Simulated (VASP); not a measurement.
These are MS2 meta-GGA, VASP's PBE PAW potentials (set 64) (plane waves; VASP) values and carry that method's errors.

Input for VASP

INCAR:
```
ALGO = Normal
EDIFF = 1E-6
EDIFFG = -0.02
ENCUT = 520
IBRION = 2
ISIF = 3
ISMEAR = 0
LASPH = T
LCHARG = F
LMIXTAU = T
LREAL = F
LWAVE = F
METAGGA = MS2
NELM = 100
NSW = 60
PREC = Accurate
SIGMA = 0.05
SYSTEM = Be2C
```

File POSCAR:
```
Be2C
1.0
  0.0000000000   2.1548231991   2.1548231991
  2.1548231991   0.0000000000   2.1548231991
  2.1548231991   2.1548231991   0.0000000000
Be C
2 1
direct
  0.2500000000   0.2500000000   0.2500000000
  0.7500000000   0.7500000000   0.7500000000
  1.0000000000   1.0000000000   1.0000000000
```

### KPOINTS
```
Regular mesh
0
Gamma
8 8 8
```

POTCAR, in this order: Be C (PBE.64 set). Program: vasp_std.

The resulting files:

### OUTCAR
```
 ion  position               nearest neighbor table
   1  0.250  0.250  0.250-   3 1.87   3 1.87   3 1.87   3 1.87   2 2.15   2 2.15   2 2.15   2 2.15
                             2 2.15   2 2.15
   2  0.750  0.750  0.750-   3 1.87   3 1.87   3 1.87   3 1.87   1 2.15   1 2.15   1 2.15   1 2.15
                             1 2.15   1 2.15
   3  0.000  0.000  0.000-   2 1.87   2 1.87   2 1.87   1 1.87   2 1.87   1 1.87   1 1.87   1 1.87
  LATTYP: Found a face centered cubic cell.
 ALAT       =     4.3096463982
 Subroutine PRICEL returns:
 Original cell was already a primitive cell.
 Subroutine GETGRP returns: Found 48 space group operations
The static configuration has the point symmetry O_h .
The dynamic configuration has the point symmetry O_h .
 Subroutine INISYM returns: Found 48 space group operations
 Subroutine IBZKPT returns following result:
 Found     29 irreducible k-points:

 Following reciprocal coordinates:
            Coordinates               Weight
  0.000000  0.000000  0.000000      1.000000
  0.125000  0.000000  0.000000      8.000000
  0.250000  0.000000  0.000000      8.000000
  0.375000  0.000000  0.000000      8.000000
  0.500000  0.000000  0.000000      4.000000
  0.125000  0.125000  0.000000      6.000000
  0.250000  0.125000  0.000000     24.000000
  0.375000  0.125000  0.000000     24.000000
  0.500000  0.125000  0.000000     24.000000
 -0.375000  0.125000  0.000000     24.000000
 -0.250000  0.125000  0.000000     24.000000
 -0.125000  0.125000  0.000000     12.000000
  0.250000  0.250000  0.000000      6.000000
  0.375000  0.250000  0.000000     24.000000
  0.500000  0.250000  0.000000     24.000000
 -0.375000  0.250000  0.000000     24.000000
 -0.250000  0.250000  0.000000     12.000000
  0.375000  0.375000  0.000000      6.000000
  0.500000  0.375000  0.000000     24.000000
 -0.375000  0.375000  0.000000     12.000000
  0.500000  0.500000  0.000000      3.000000
...
```

**OSZICAR**
```
       N       E                     dE             d eps       ncg     rms          rms(c)
DAV:   1    -0.545535640472E+01   -0.54554E+01   -0.42025E+03   464   0.935E+02
DAV:   2    -0.293990162809E+02   -0.23944E+02   -0.22177E+02   768   0.125E+02
DAV:   3    -0.297322842926E+02   -0.33327E+00   -0.32403E+00   560   0.156E+01
DAV:   4    -0.297334715202E+02   -0.11872E-02   -0.11872E-02   744   0.932E-01
DAV:   5    -0.297334726374E+02   -0.11172E-05   -0.11172E-05   536   0.136E-02    0.552E+00
DAV:   6    -0.208352033238E+02    0.88983E+01   -0.75112E+00   576   0.174E+01    0.181E+00
DAV:   7    -0.216613461088E+02   -0.82614E+00   -0.96490E-01   464   0.860E+00    0.190E+00
DAV:   8    -0.216050771582E+02    0.56269E-01   -0.90241E-01   536   0.724E+00    0.881E-01
DAV:   9    -0.216137478074E+02   -0.86706E-02   -0.21253E-01   464   0.514E+00    0.275E-01
DAV:  10    -0.217208780074E+02   -0.10713E+00   -0.19281E-01   464   0.475E+00    0.251E-01
DAV:  11    -0.217242295436E+02   -0.33515E-02   -0.64462E-03   528   0.928E-01    0.198E-01
DAV:  12    -0.217270109864E+02   -0.27814E-02   -0.13492E-03   464   0.349E-01    0.147E-01
DAV:  13    -0.217290607023E+02   -0.20497E-02   -0.34369E-03   464   0.530E-01    0.336E-02
DAV:  14    -0.217291921114E+02   -0.13141E-03   -0.93150E-05   528   0.115E-01    0.139E-02
DAV:  15    -0.217291610204E+02    0.31091E-04   -0.12967E-05   536   0.279E-02    0.761E-03
DAV:  16    -0.217291763670E+02   -0.15347E-04   -0.14849E-06   544   0.175E-02    0.260E-03
DAV:  17    -0.217291673356E+02    0.90314E-05   -0.10994E-05   464   0.450E-02    0.294E-03
DAV:  18    -0.217291803717E+02   -0.13036E-04   -0.32334E-07   288   0.716E-03    0.174E-03
DAV:  19    -0.217291797147E+02    0.65695E-06   -0.69075E-08   232   0.298E-03
   1 F= -.21729180E+02 E0= -.21729180E+02  d E =-.217292E+02
```

### OUTCAR
```
------------------------ aborting loop because EDIFF is reached ----------------------------------------
  FORCE on cell =-STRESS in cart. coord.  units (eV):
  Direction    XX          YY          ZZ          XY          YZ          ZX
  --------------------------------------------------------------------------------------
  Total       -0.0534978     -0.0534978     -0.0534978      0.0000000      0.0000000     -0.0000000
  in kB       -4.2833326     -4.2833326     -4.2833326      0.0000000      0.0000000     -0.0000000
  external PRESSURE =      -4.2833326 kB  Pullay stress =       0.0000000 kB
  volume of cell :       20.01
      direct lattice vectors                 reciprocal lattice vectors
     0.000000000  2.154823199  2.154823199    -0.232037598  0.232037598  0.232037598
     2.154823199  0.000000000  2.154823199     0.232037598 -0.232037598  0.232037598
     2.154823199  2.154823199  0.000000000     0.232037598  0.232037598 -0.232037598
 POSITION                                       TOTAL-FORCE (eV/Angst)
 -----------------------------------------------------------------------------------
      1.07741      1.07741      1.07741         0.000000      0.000000      0.000000
      3.23223      3.23223      3.23223        -0.000000     -0.000000     -0.000000
      0.00000      0.00000      0.00000         0.000000      0.000000      0.000000
 -----------------------------------------------------------------------------------
    total drift:                               -0.000000     -0.000000      0.000000
  FREE ENERGIE OF THE ION-ELECTRON SYSTEM (eV)
  ---------------------------------------------------
  free  energy   TOTEN  =       -21.7291797147 eV

  energy  without entropy=      -21.7291797147  energy(sigma->0) =      -21.72917971

 reached required accuracy - stopping structural energy minimisation
```
(Selected blocks of OUTCAR.)

The compound is Be2C in the antifluorite structure. It was relaxed first. The start is the result of an earlier pass.
